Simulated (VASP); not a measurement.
Calculation: PBE GGA, VASP's PBE PAW potentials (set 64) (plane waves; VASP).

A VASP calculation is set up with these files.

INCAR:
```
# general
SYSTEM   =  Tl(001) slab
PREC     =  Normal
ENCUT    =  400
LREAL    =  .FALSE.
LASPH    =  .TRUE.

# electronic loop
EDIFF    =  1E-5
NELM     =  100
NELMIN   =  4
ALGO     =  Normal
LMAXMIX  =  4

# smearing
ISMEAR   =  1
SIGMA    =  0.1

# functional
GGA      =  PE

# ions
IBRION   =  2
NSW      =  50
ISIF     =  2
EDIFFG   =  -0.03

# output
LWAVE    =  .TRUE.
LCHARG   =  .FALSE.

# other
LDIPOL   =  .TRUE.
IDIPOL   =  3
DIPOL    =  0.5 0.5 0.5
```

POSCAR:
```
Tl(001) slab
1
    3.5929932554     0.0000000000     0.0000000000
   -1.7964966277     3.1116235417     0.0000000000
    0.0000000000     0.0000000000    26.5575670862
Tl
4
Direct
  0.6666670000   0.3333330000   0.4470050000
  0.3333330000   0.6666670000   0.3410140000
  0.6666670000   0.3333330000   0.6589860000
  0.3333330000   0.6666670000   0.5529950000
```

File KPOINTS:
```
Regular mesh
0
Gamma
9 9 1
0 0 0
```

POTCAR, in this order: Tl_d (PBE.64 set). Program: vasp_std.

What VASP printed:

### OSZICAR
```
       N       E                     dE             d eps       ncg     rms          rms(c)
DAV:   1     0.235569770282E+03    0.23557E+03   -0.22451E+04   935   0.112E+03
DAV:   2     0.443913150784E-01   -0.23553E+03   -0.23086E+03   835   0.244E+02
DAV:   3    -0.858361976575E+01   -0.86280E+01   -0.85814E+01   877   0.397E+01
DAV:   4    -0.873695399318E+01   -0.15333E+00   -0.15330E+00   865   0.504E+00
DAV:   5    -0.874636440405E+01   -0.94104E-02   -0.94102E-02  1019   0.100E+00    0.319E+00
DAV:   6    -0.856477102867E+01    0.18159E+00   -0.12245E+00   829   0.727E+00    0.205E+00
DAV:   7    -0.854467343950E+01    0.20098E-01   -0.32732E-01   835   0.344E+00    0.135E+00
DAV:   8    -0.852681389111E+01    0.17860E-01   -0.11386E-01   842   0.202E+00    0.312E-01
DAV:   9    -0.852529245034E+01    0.15214E-02   -0.98753E-03   815   0.617E-01    0.829E-02
DAV:  10    -0.852481829047E+01    0.47416E-03   -0.63713E-04   909   0.176E-01    0.553E-02
DAV:  11    -0.852413585229E+01    0.68244E-03   -0.13588E-03   786   0.203E-01    0.254E-02
DAV:  12    -0.852433329709E+01   -0.19744E-03   -0.10363E-04   669   0.752E-02    0.180E-02
DAV:  13    -0.852458854091E+01   -0.25524E-03   -0.77482E-05   566   0.393E-02    0.119E-02
DAV:  14    -0.852477768317E+01   -0.18914E-03   -0.42411E-05   629   0.442E-02    0.459E-03
DAV:  15    -0.852484510916E+01   -0.67426E-04   -0.49309E-06   477   0.111E-02    0.325E-03
DAV:  16    -0.852492905032E+01   -0.83941E-04   -0.17157E-05   484   0.702E-03    0.216E-03
DAV:  17    -0.852494001444E+01   -0.10964E-04   -0.20272E-06   498   0.106E-02    0.157E-03
DAV:  18    -0.852496370093E+01   -0.23686E-04   -0.21387E-06   477   0.608E-03    0.896E-04
DAV:  19    -0.852497453489E+01   -0.10834E-04   -0.46135E-07   456   0.189E-03    0.540E-04
DAV:  20    -0.852498882507E+01   -0.14290E-04   -0.15538E-06   456   0.352E-03    0.507E-04
DAV:  21    -0.852499074627E+01   -0.19212E-05   -0.10522E-07   463   0.143E-03
   1 F= -.85249907E+01 E0= -.85239396E+01  d E =-.852499E+01
       N       E                     dE             d eps       ncg     rms          rms(c)
DAV:   1    -0.852646560466E+01   -0.14768E-02   -0.83877E-01   758   0.446E+00    0.554E-02
DAV:   2    -0.852724452486E+01   -0.77892E-03   -0.77834E-03   793   0.671E-01    0.159E-02
DAV:   3    -0.852726026725E+01   -0.15742E-04   -0.15905E-04   965   0.776E-02    0.140E-02
DAV:   4    -0.852726075955E+01   -0.49230E-06   -0.31144E-06   484   0.154E-02
   2 F= -.85272608E+01 E0= -.85262384E+01  d E =-.227001E-02
       N       E                     dE             d eps       ncg     rms          rms(c)
DAV:   1    -0.852617233260E+01    0.10879E-02   -0.75571E+00   744   0.134E+01    0.170E-01
DAV:   2    -0.853318103168E+01   -0.70087E-02   -0.69936E-02   807   0.201E+00    0.488E-02
DAV:   3    -0.853331731642E+01   -0.13628E-03   -0.14185E-03   929   0.235E-01    0.411E-02
DAV:   4    -0.853332171859E+01   -0.44022E-05   -0.34488E-05   747   0.494E-02
   3 F= -.85333217E+01 E0= -.85323323E+01  d E =-.833097E-02
       N       E                     dE             d eps       ncg     rms          rms(c)
DAV:   1    -0.851285775492E+01    0.20460E-01   -0.30313E+01   744   0.269E+01    0.347E-01
DAV:   2    -0.854066670529E+01   -0.27809E-01   -0.27730E-01   800   0.401E+00    0.995E-02
DAV:   3    -0.854120901167E+01   -0.54231E-03   -0.57180E-03   928   0.473E-01    0.812E-02
DAV:   4    -0.854122777138E+01   -0.18760E-04   -0.14949E-04   858   0.991E-02    0.460E-02
DAV:   5    -0.854123615692E+01   -0.83855E-05   -0.44028E-05   657   0.466E-02
   4 F= -.85412362E+01 E0= -.85402550E+01  d E =-.162454E-01
       N       E                     dE             d eps       ncg     rms          rms(c)
DAV:   1    -0.842278938253E+01    0.11844E+00   -0.12256E+02   744   0.545E+01    0.730E-01
DAV:   2    -0.853049609521E+01   -0.10771E+00   -0.10774E+00   772   0.788E+00    0.207E-01
DAV:   3    -0.853271606348E+01   -0.22200E-02   -0.23708E-02   982   0.947E-01    0.166E-01
DAV:   4    -0.853278071130E+01   -0.64648E-04   -0.49111E-04   866   0.177E-01    0.967E-02
DAV:   5    -0.853282211477E+01   -0.41403E-04   -0.15131E-04   858   0.732E-02    0.308E-02
DAV:   6    -0.853282550024E+01   -0.33855E-05   -0.13031E-05   514   0.204E-02
   5 F= -.85328255E+01 E0= -.85315799E+01  d E =-.783475E-02
       N       E                     dE             d eps       ncg     rms          rms(c)
DAV:   1    -0.847496199893E+01    0.57860E-01   -0.74159E+01   758   0.423E+01    0.526E-01
DAV:   2    -0.854105752616E+01   -0.66096E-01   -0.66318E-01   779   0.621E+00    0.194E-01
DAV:   3    -0.854246867696E+01   -0.14112E-02   -0.14622E-02   951   0.721E-01    0.150E-01
DAV:   4    -0.854251321984E+01   -0.44543E-04   -0.33427E-04   853   0.143E-01    0.780E-02
DAV:   5    -0.854252333204E+01   -0.10112E-04   -0.64324E-05   859   0.492E-02    0.232E-02
DAV:   6    -0.854252217583E+01    0.11562E-05   -0.41643E-06   526   0.250E-02
   6 F= -.85425222E+01 E0= -.85415442E+01  d E =-.175314E-01
       N       E                     dE             d eps       ncg     rms          rms(c)
DAV:   1    -0.853963709119E+01    0.28862E-02   -0.73113E+00   744   0.126E+01    0.161E-01
DAV:   2    -0.854666654913E+01   -0.70295E-02   -0.70453E-02   821   0.193E+00    0.391E-02
DAV:   3    -0.854682109264E+01   -0.15454E-03   -0.15010E-03   939   0.230E-01    0.432E-02
DAV:   4    -0.854682457422E+01   -0.34816E-05   -0.36549E-05   720   0.446E-02
   7 F= -.85468246E+01 E0= -.85461607E+01  d E =-.430240E-02
       N       E                     dE             d eps       ncg     rms          rms(c)
DAV:   1    -0.854143234948E+01    0.53887E-02   -0.90915E+00   758   0.141E+01    0.187E-01
DAV:   2    -0.855016905604E+01   -0.87367E-02   -0.87423E-02   814   0.216E+00    0.445E-02
DAV:   3    -0.855035765220E+01   -0.18860E-03   -0.18711E-03   946   0.259E-01    0.462E-02
DAV:   4    -0.855036362799E+01   -0.59758E-05   -0.46954E-05   743   0.509E-02
   8 F= -.85503636E+01 E0= -.85499766E+01  d E =-.784145E-02
       N       E                     dE             d eps       ncg     rms          rms(c)
DAV:   1    -0.851653065804E+01    0.33827E-01   -0.36574E+01   744   0.285E+01    0.375E-01
DAV:   2    -0.855162384399E+01   -0.35093E-01   -0.34994E-01   807   0.434E+00    0.925E-02
DAV:   3    -0.855238214915E+01   -0.75831E-03   -0.75491E-03   947   0.532E-01    0.936E-02
DAV:   4    -0.855241063335E+01   -0.28484E-04   -0.20441E-04   828   0.102E-01    0.655E-02
DAV:   5    -0.855244223650E+01   -0.31603E-04   -0.36713E-05   701   0.404E-02    0.196E-02
DAV:   6    -0.855244821141E+01   -0.59749E-05   -0.50964E-06   470   0.276E-02
   9 F= -.85524482E+01 E0= -.85520907E+01  d E =-.992604E-02
```

**OUTCAR**
```
------------------------ aborting loop because EDIFF is reached ----------------------------------------
  FORCE on cell =-STRESS in cart. coord.  units (eV):
  Direction    XX          YY          ZZ          XY          YZ          ZX
  --------------------------------------------------------------------------------------
  Total       -0.2570749     -0.2570750     -0.0424538      0.0000000      0.0000000      0.0000000
  in kB       -1.3871984     -1.3871985     -0.2290842      0.0000000      0.0000000      0.0000000
  external PRESSURE =      -1.0011604 kB  Pullay stress =       0.0000000 kB
  volume of cell :      296.91
      direct lattice vectors                 reciprocal lattice vectors
     3.592993255  0.000000000  0.000000000     0.278319476  0.160687819  0.000000000
    -1.796496628  3.111623542  0.000000000     0.000000000  0.321375638  0.000000000
     0.000000000  0.000000000 26.557567086     0.000000000  0.000000000  0.037654052
 POSITION                                       TOTAL-FORCE (eV/Angst)
 -----------------------------------------------------------------------------------
      1.79650      1.03721     11.94412        -0.000000      0.000000      0.027942
     -0.00000      2.07442      9.21383         0.000000     -0.000000     -0.019504
      1.79650      1.03721     17.34373        -0.000000      0.000000      0.019504
     -0.00000      2.07442     14.61345         0.000000     -0.000000     -0.027942
 -----------------------------------------------------------------------------------
    total drift:                                0.000000      0.000000      0.000000
  FREE ENERGIE OF THE ION-ELECTRON SYSTEM (eV)
  ---------------------------------------------------
  free  energy   TOTEN  =        -8.5524482114 eV

  energy  without entropy=       -8.5513758243  energy(sigma->0) =       -8.55209075

 reached required accuracy - stopping structural energy minimisation
```
(Selected blocks of OUTCAR.)

File CONTCAR:
```
Tl(001) slab
   1.00000000000000
     3.5929932554000001    0.0000000000000000    0.0000000000000000
    -1.7964966277000001    3.1116235417000002    0.0000000000000000
     0.0000000000000000    0.0000000000000000   26.5575670861999988
  Tl
     4
Direct
     0.6666669999999968    0.3333330000000032    0.4497445874992288
     0.3333330000000032    0.6666669999999968    0.3469381350021851
     0.6666669999999968    0.3333330000000032    0.6530618649978148
     0.3333330000000032    0.6666669999999968    0.5502554125007711
```

**OUTCAR**
```
 val. band max:        0.3408023395   @ k =   0.2222   0.2222   0.0000

 cond. band min:       0.5189735482   @ k =   0.3333   0.1111   0.0000


 Fermi energy:         0.4868371024

 k-point     1 :       0.0000    0.0000    0.0000
  band No.  band energies     occupation
      1     -11.2851      2.00000
      2     -11.2593      2.00000
      3     -11.1585      2.00000
      4     -11.1585      2.00000
      5     -11.1419      2.00000
      6     -11.1419      2.00000
      7     -11.1391      2.00000
      8     -11.1178      2.00000
      9     -11.1178      2.00000
     10     -11.0692      2.00000
     11     -11.0692      2.00000
     12     -11.0246      2.00000
     13     -11.0072      2.00000
     14     -11.0072      2.00000
     15     -10.9217      2.00000
     16     -10.9217      2.00000
     17     -10.7938      2.00000
     18     -10.7938      2.00000
     19     -10.6781      2.00000
     20     -10.6781      2.00000
     21      -9.0113      2.00000
     22      -8.1930      2.00000
     23      -6.9192      2.00000
     24      -5.1879      2.00000
     25      -1.2876      2.00000
     26       0.8058     -0.00006
     27       2.9384      0.00000
     28       3.9098      0.00000
     29       4.0316      0.00000
     30       5.1671      0.00000
     31       5.4295      0.00000

 k-point     2 :       0.1111   -0.0000    0.0000
  band No.  band energies     occupation
      1     -11.2642      2.00000
      2     -11.2438      2.00000
      3     -11.1665      2.00000
      4     -11.1557      2.00000
      5     -11.1406      2.00000
      6     -11.1298      2.00000
      7     -11.1180      2.00000
      8     -11.1129      2.00000
      9     -11.0849      2.00000
     10     -11.0620      2.00000
     11     -11.0456      2.00000
     12     -11.0305      2.00000
     13     -11.0178      2.00000
     14     -11.0055      2.00000
     15     -10.9163      2.00000
     16     -10.9144      2.00000
     17     -10.8194      2.00000
...
```

Unless said otherwise, spin-orbit coupling is left out, though it shifts the bands of the heavy elements here.

The cell is a thin slab with vacuum, built from Tl (hcp): (001) face.
